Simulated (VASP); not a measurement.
# Na2Al2O (I4/mmm) in VASP: single point with PBE

Aim: the single point of Na2Al2O with PBE.

Program: VASP 6.6.1. These are calculated values, not measurements. Logs are shortened: lines on timing, memory, paths and dates and some standing lists are left out, and cuts for length are marked.

## Step 1: The cell of the first run

Symmetry: I4/mmm, No. 139, tetragonal system. Conventional cell: a = 3.792 Å, b = 3.792 Å, c = 9.151 Å, α = 90.00°, β = 90.00°, γ = 90.00°. Na (site symmetry 4mm) is surrounded by 4 Al at 2.21 Å and 1 Na at 2.29 Å. Around Al (site symmetry -4m2) lie 4 Na at 2.21 Å. O (site symmetry 4/mmm) is surrounded by 8 Na at 2.91 Å and 8 Al at 2.97 Å.

The cell was built by a generator and needn't be a form met in nature.

## Step 2: Single point, PBE, collinear spin, typed start (species swapped into the GdNi2P2 type (I4/mmm, No. 139))

Contents of INCAR:

```
SYSTEM = Na2Al2O
  PREC = Accurate
  ENCUT = 520
  EDIFF = 1E-6
  ISMEAR = 0
  SIGMA = 0.1
  LREAL = .FALSE.
  LASPH = .TRUE.
  NELM = 150
  ALGO = Normal
  ISIF = 2
  LWAVE = .FALSE.
  LCHARG = .TRUE.
  ISPIN = 2
  MAGMOM = 0 0 0 0 1
  LORBIT = 11
  GGA = PE
  LELF = .TRUE.
  LVHAR = .TRUE.
  NBANDS = 25
```

Contents of KPOINTS:

```
regular mesh
0
G
  6 6 6
  0 0 0
```

Contents of POSCAR:

```
Na2Al2O
1.0
   -1.8957647300      1.8957647300      4.5754706100
    1.8957647300     -1.8957647300      4.5754706100
    1.8957647300      1.8957647300     -4.5754706100
Na Al O
2 2 1
Direct
    0.6250064400      0.6250064400      0.0000000000
    0.3749935600      0.3749935600      0.0000000000
    0.2500000000      0.7500000000      0.5000000000
    0.7500000000      0.2500000000      0.5000000000
    0.0000000000      0.0000000000      0.0000000000
```

Potentials or basis: VASP PAW PBE potentials, release 64 (Na_pv, Al, O).

Launch:

```sh
cat potpaw_PBE.64/Na_pv/POTCAR potpaw_PBE.64/Al/POTCAR potpaw_PBE.64/O/POTCAR > POTCAR
mpirun -np 1 vasp_std > vasp.out
```

OUTCAR:

```text
SYSTEM = Na2Al2O
   PREC = Accurate
   ENCUT = 520
   EDIFF = 1E-6
   ISMEAR = 0
   LREAL = .FALSE.
   LASPH = .TRUE.
   NELM = 150
   ISIF = 2
   ISPIN = 2
   LORBIT = 11
   GGA = PE

 ion  position               nearest neighbor table
   1  0.625  0.625  0.000-   3 2.21   4 2.21   3 2.21   4 2.21   2 2.29
   2  0.375  0.375  0.000-   3 2.21   4 2.21   3 2.21   4 2.21   1 2.29
   3  0.250  0.750  0.500-   2 2.21   1 2.21   2 2.21   1 2.21   4 2.68   4 2.68   4 2.68   4 2.68

   4  0.750  0.250  0.500-   2 2.21   1 2.21   2 2.21   1 2.21   3 2.68   3 2.68   3 2.68   3 2.68

   5  0.000  0.000  0.000-

  LATTYP: Found a body centered tetragonal cell.
 ALAT       =     3.7915294600
 C/A-ratio  =     2.4135223837

  Lattice vectors:

 A1 = (  -1.8957647300,   1.8957647300,   4.5754706100)
 A2 = (   1.8957647300,  -1.8957647300,   4.5754706100)
 A3 = (   1.8957647300,   1.8957647300,  -4.5754706100)

Analysis of symmetry for initial positions (statically):
=====================================================================
 Subroutine PRICEL returns:
 Original cell was already a primitive cell.

 Routine SETGRP: Setting up the symmetry group for a
 body centered tetragonal supercell.

 Subroutine GETGRP returns: Found 16 space group operations
 (whereof 16 operations were pure point group operations)
 out of a pool of 16 trial point group operations.

The static configuration has the point symmetry D_4h.

Analysis of symmetry for dynamics (positions and initial velocities):
=====================================================================
 Subroutine PRICEL returns:
 Original cell was already a primitive cell.

 Routine SETGRP: Setting up the symmetry group for a
 body centered tetragonal supercell.

 Subroutine GETGRP returns: Found 16 space group operations
 (whereof 16 operations were pure point group operations)
 out of a pool of 16 trial point group operations.

The dynamic configuration has the point symmetry D_4h.

Analysis of structural, dynamic, and magnetic symmetry:
=====================================================================
 Subroutine PRICEL returns:
 Original cell was already a primitive cell.

 Routine SETGRP: Setting up the symmetry group for a
 body centered tetragonal supercell.

 Subroutine GETGRP returns: Found 16 space group operations
 (whereof 16 operations were pure point group operations)
 out of a pool of 16 trial point group operations.

The overall configuration has the point symmetry D_4h.

 Subroutine INISYM returns: Found 16 space group operations
 (whereof 16 operations are pure point group operations),
 and found     1 'primitive' translations

----------------------------------------------------------------------------------------

                                     Primitive cell

  volume of cell :      65.7756

  direct lattice vectors                    reciprocal lattice vectors
    -1.895764730  1.895764730  4.575470610     0.000000000  0.263745808  0.109278377
     1.895764730 -1.895764730  4.575470610     0.263745808  0.000000000  0.109278377
     1.895764730  1.895764730 -4.575470610     0.263745808  0.263745808  0.000000000

  length of vectors
     5.303091469  5.303091469  5.303091469     0.285488379  0.285488379  0.372992898

  position of ions in fractional coordinates (direct lattice)
     0.625006440  0.625006440  0.000000000
     0.374993560  0.374993560  0.000000000
     0.250000000  0.750000000  0.500000000
     0.750000000  0.250000000  0.500000000
     0.000000000  0.000000000  0.000000000

  ion indices of the primitive-cell ions
   primitive index   ion index
                 1           1
                 2           2
                 3           3
                 4           4
                 5           5

----------------------------------------------------------------------------------------

 KPOINTS: regular mesh

Automatic generation of k-mesh.
 Grid dimensions read from file:
 generate k-points for:    6    6    6

 Generating k-lattice:

  Cartesian coordinates                     Fractional coordinates (reciprocal lattice)
     0.000000000  0.043957635  0.018213063     0.166666667  0.000000000  0.000000000
     0.043957635  0.000000000  0.018213063     0.000000000  0.166666667  0.000000000
     0.043957635  0.043957635  0.000000000     0.000000000  0.000000000  0.166666667

  Length of vectors
     0.047581397  0.047581397  0.062165483

  Shift w.r.t. Gamma in fractional coordinates (k-lattice)
     0.000000000  0.000000000  0.000000000

 Subroutine IBZKPT returns following result:
 ===========================================

 Found     30 irreducible k-points:

 Following reciprocal coordinates:
            Coordinates               Weight
  0.000000  0.000000  0.000000      1.000000
  0.166667  0.000000 -0.000000      8.000000
  0.333333  0.000000  0.000000      8.000000
  0.500000 -0.000000  0.000000      4.000000
  0.166667  0.166667  0.000000      8.000000
  0.333333  0.166667  0.000000     16.000000
[... 16 lines left out ...]
 -0.333333 -0.333333  0.166667      8.000000
 -0.166667 -0.333333  0.166667      8.000000
 [... further k-points ...]
   k-points           NKPTS =     30   k-points in BZ     NKDIM =     30   number of bands    NBANDS=     25
   number of dos      NEDOS =    301   number of ions     NIONS =      5
   total plane-waves  NPLWV =  64000
   dimension x,y,z NGX =    40 NGY =   40 NGZ =   40
   dimension x,y,z NGXF=    80 NGYF=   80 NGZF=   80
   ions per type =               2   2   1
   NGX,Y,Z   is equivalent  to a cutoff of  12.54, 12.54, 12.54 a.u.
   NGXF,Y,Z  is equivalent  to a cutoff of  25.08, 25.08, 25.08 a.u.
 SYSTEM =  Na2Al2O
   PREC   = accura    normal or accurate (medium, high low for compatibility)
   ISTART =      0    job   : 0-new  1-cont  2-samecut
   ICHARG =      2    charge: 1-file 2-atom 10-const
   ISPIN  =      2    spin polarized calculation?
   LNONCOLLINEAR =      F non collinear calculations
   LSORBIT =      F    spin-orbit coupling
   LASPH  =      T    aspherical Exc in radial PAW
   ENCUT  =  520.0 eV  38.22 Ry    6.18 a.u.   9.86  9.86  9.86*2*pi/ulx,y,z
   NELM   =    150;   NELMIN=  2; NELMDL= -5     # of ELM steps
   EDIFF  = 0.1E-05   stopping-criterion for ELM
   LREAL  =      F    real-space projection
   EDIFFG = 0.1E-04   stopping-criterion for IOM
   NSW    =      0    number of steps for IOM
   IBRION =     -1    ionic relax: 0-MD 1-quasi-New 2-CG
   NFREE  =      0    steps in history (QN), initial steepest desc. (CG)
   ISIF   =      2    stress and relaxation
   ISYM   =      2    0-nonsym 1-usesym 2-fastsym
   POTIM  = 0.5000    time-step for ionic-motion
   TEBEG  =    0.0;   TEEND  =   0.0 temperature during run
   PSTRESS=    0.0 pullay stress
   NELECT =      26.0000    total number of electrons
   NUPDOWN=      -1.0000    fix difference up-down
   EMIN   =  10.00;   EMAX   =-10.00  energy-range for DOS
   EFERMI =   0.00;   METHOD = LEGACY
   ISMEAR =     0;   SIGMA  =   0.10  broadening in eV -4-tet -1-fermi 0-gaus
   EFERMI_NEDOS =   21; number of points for ismear=-14 and -15
   IALGO  =     38    algorithm
   IMIX   =      4    mixing-type and parameters
     AMIX     =   0.40;   BMIX     =  1.00
     AMIX_MAG =   1.60;   BMIX_MAG =  1.00
  volume/ion in A,a.u.               =      13.16        88.78
  Fermi-wavevector in a.u.,A,eV,Ry     =   1.201465  2.270439 19.640252  1.443518
  Thomas-Fermi vector in A             =   2.337273
   LORBIT       =     11    0 simple, 1 ext, 2 COOP (PROOUT), +10 PAW based schemes
   GGA     = PE    functional components
   LHFCALC =     F    Hartree Fock is set to
   AEXX    =    0.0000 exact exchange contribution
   IVDW    =     0    specifies the selected vdW correction
   LEPSILON=     F    determine dielectric tensor
   LRPA    =     F    only Hartree local field effects (RPA)
 spin polarized calculation
 Gauss-broadening in eV      SIGMA  =   0.10
  energy-cutoff  :      520.00
  volume of cell :       65.78
 maximum number of plane-waves:      1782
   NGX = 19   NGY = 19   NGZ = 19

 number of electron      26.0000011 magnetization       0.0005143

 number of electron      26.0000011 magnetization      -0.0003095

 Free energy of the ion-electron system (eV)
  ---------------------------------------------------
  ext. energy  EPLUGINS =         0.00000000
  ---------------------------------------------------
  free energy    TOTEN  =        -6.16326818 eV

  energy without entropy =       -6.15366785  energy(sigma->0) =       -6.15846801

 E-fermi :   6.4576     XC(G=0): -10.1821

 val. band max:        6.4474879817   @ k =  -0.3333   0.3333   0.0000
 cond. band min:       6.4643649763   @ k =  -0.3333   0.3333   0.3333
 fundamental gap:      0.0168769946
 Fermi energy:         6.4575625203

 spin component 1

 k-point     1 :       0.0000    0.0000    0.0000
  band No.  band energies     occupation
      1     -20.0816      1.00000
      2     -19.7720      1.00000
      3     -19.7720      1.00000
      4     -19.7180      1.00000
      5     -19.7180      1.00000
      6     -19.4829      1.00000
[... 17 lines left out ...]
     24      17.6759      0.00000
     25      20.6417      0.00000

 k-point     2 :       0.1667    0.0000   -0.0000
  band No.  band energies     occupation
      1     -20.0747      1.00000
      2     -19.7841      1.00000
      3     -19.7754      1.00000
      4     -19.7206      1.00000
      5     -19.7135      1.00000
      6     -19.4884      1.00000
[... 17 lines left out ...]
     24      18.0169      0.00000
     25      19.3890      0.00000
[... 586 lines left out ...]
     24      16.5503      0.00000
     25      16.5684      0.00000

 k-point    24 :      -0.1667   -0.3333    0.1667
  band No.  band energies     occupation
      1     -20.0562      1.00000
      2     -19.7964      1.00000
      3     -19.7869      1.00000
      4     -19.7086      1.00000
      5     -19.7020      1.00000
      6     -19.5094      1.00000
[... 17 lines left out ...]
     24      17.8323      0.00000
     25      17.9695      0.00000

 [... further k-points ...]

 spin component 2

 k-point     1 :       0.0000    0.0000    0.0000
  band No.  band energies     occupation
      1     -20.0817      1.00000
      2     -19.7721      1.00000
      3     -19.7721      1.00000
      4     -19.7181      1.00000
      5     -19.7181      1.00000
      6     -19.4830      1.00000
[... 17 lines left out ...]
     24      17.6757      0.00000
     25      20.6413      0.00000

 k-point     2 :       0.1667    0.0000   -0.0000
  band No.  band energies     occupation
      1     -20.0748      1.00000
      2     -19.7842      1.00000
      3     -19.7754      1.00000
      4     -19.7207      1.00000
      5     -19.7136      1.00000
      6     -19.4885      1.00000
[... 17 lines left out ...]
     24      18.0167      0.00000
     25      19.4237      0.00000
[... 586 lines left out ...]
     24      16.5501      0.00000
     25      16.5682      0.00000

 k-point    24 :      -0.1667   -0.3333    0.1667
  band No.  band energies     occupation
      1     -20.0563      1.00000
      2     -19.7964      1.00000
      3     -19.7869      1.00000
      4     -19.7087      1.00000
      5     -19.7021      1.00000
      6     -19.5095      1.00000
[... 17 lines left out ...]
     24      17.8321      0.00000
     25      17.9691      0.00000

 [... further k-points ...]

------------------------ aborting loop because EDIFF is reached ----------------------------------------

  FORCE on cell =-STRESS in cart. coord.  units (eV):
  Direction    XX          YY          ZZ          XY          YZ          ZX
  --------------------------------------------------------------------------------------
  -------------------------------------------------------------------------------------
  Total       18.8961962     18.8961962     20.3180573      0.0000000     -0.0000000      0.0000000
  in kB      460.2781212    460.2781212    494.9121598      0.0000000     -0.0000000      0.0000000
  external PRESSURE =     471.8228007 kB  Pullay stress =       0.0000000 kB

 VOLUME and BASIS-vectors are now :
 -----------------------------------------------------------------------------
  energy-cutoff  :      520.00
  volume of cell :       65.78
      direct lattice vectors                 reciprocal lattice vectors
    -1.895764730  1.895764730  4.575470610     0.000000000  0.263745808  0.109278377
     1.895764730 -1.895764730  4.575470610     0.263745808  0.000000000  0.109278377
     1.895764730  1.895764730 -4.575470610     0.263745808  0.263745808  0.000000000

 POSITION                                       TOTAL-FORCE (eV/Angst)
 -----------------------------------------------------------------------------------
      0.00000      0.00000      5.71940        -0.000000     -0.000000     -6.706609
      0.00000      0.00000      3.43154        -0.000000     -0.000000      6.706609
      1.89576     -0.00000      2.28774         0.000000      0.000000     -0.000000
     -0.00000      1.89576      2.28774         0.000000      0.000000     -0.000000
      0.00000      0.00000      0.00000         0.000000      0.000000     -0.000000
 -----------------------------------------------------------------------------------
    total drift:                               -0.000000     -0.000000      0.000000

  FREE ENERGIE OF THE ION-ELECTRON SYSTEM (eV)
  ---------------------------------------------------
  free  energy   TOTEN  =        -6.1632681798 eV

  energy  without entropy=       -6.1536678466  energy(sigma->0) =       -6.15846801

 total charge

# of ion       s       p       d       tot
------------------------------------------
    1        0.230   6.113   0.000   6.343
    2        0.230   6.113   0.000   6.343
    3        0.578   0.391   0.000   0.969
    4        0.578   0.391   0.000   0.969
    5        1.593   3.191   0.000   4.785
--------------------------------------------------
tot          3.208  16.201   0.000  19.410

 magnetization (x)

# of ion       s       p       d       tot
------------------------------------------
    1       -0.000  -0.000   0.000  -0.000
    2       -0.000  -0.000   0.000  -0.000
    3       -0.000  -0.000   0.000  -0.000
    4       -0.000  -0.000   0.000  -0.000
    5       -0.000  -0.000   0.000  -0.000
--------------------------------------------------
tot         -0.000  -0.000   0.000  -0.000
```

It took 1.9 min on 1 thread of Intel Xeon Platinum 8259CL at 2.50GHz (Skylake/Cascade Lake), shared host; peak memory 0.3 GiB.

What came out:

| Quantity | Value |
| --- | --- |
| Free energy | -6.1633 eV |
| Pressure | 47.2 GPa |
| Largest force | 6.707 eV/Å |
| Band gap on the k mesh | none (metal or under the smearing width) |
| Net moment | 0.00 μB per cell |
| Valence electrons inside the program's atomic spheres | Na 6.34; Al 0.97; O 4.79 |

Forces on the atoms (eV/Å):
```
Na   0.000  0.000 -6.707
Na   0.000  0.000  6.707
Al   0.000  0.000  0.000
Al   0.000  0.000  0.000
O    0.000  0.000  0.000
```

Levels at points of the mesh, in eV from the Fermi level:
Spin up:
| k point | band 11 | band 12 | band 13 | band 14 | band 15 | band 16 |
| --- | --- | --- | --- | --- | --- | --- |
| (0.00, 0.00, 0.00) | -2.50 | -0.50 | -0.50 | 1.09 | 1.61 | 1.97 |
| (0.50, 0.00, 0.00) | -2.50 | -1.57 | 0.50 | 1.45 | 1.85 | 2.44 |
| (0.50, 0.50, 0.00) | -3.81 | -3.38 | -1.74 | -0.95 | 2.13 | 3.00 |
| (0.50, 0.50, 0.50) | -2.33 | -1.53 | 0.18 | 0.18 | 0.24 | 3.24 |
Spin down:
| k point | band 11 | band 12 | band 13 | band 14 | band 15 | band 16 |
| --- | --- | --- | --- | --- | --- | --- |
| (0.00, 0.00, 0.00) | -2.50 | -0.50 | -0.50 | 1.09 | 1.61 | 1.97 |
| (0.50, 0.00, 0.00) | -2.50 | -1.57 | 0.50 | 1.45 | 1.85 | 2.44 |
| (0.50, 0.50, 0.00) | -3.81 | -3.38 | -1.74 | -0.95 | 2.13 | 3.00 |
| (0.50, 0.50, 0.50) | -2.33 | -1.53 | 0.18 | 0.18 | 0.24 | 3.24 |

Caveat: the k mesh is coarse (spacing up to 0.39 Å⁻¹), so the values aren't converged; the pressure on the cell as given is tens of GPa; forces of over 1 eV/Å show positions far from the minimum, so gaps and moduli don't describe the material at rest.
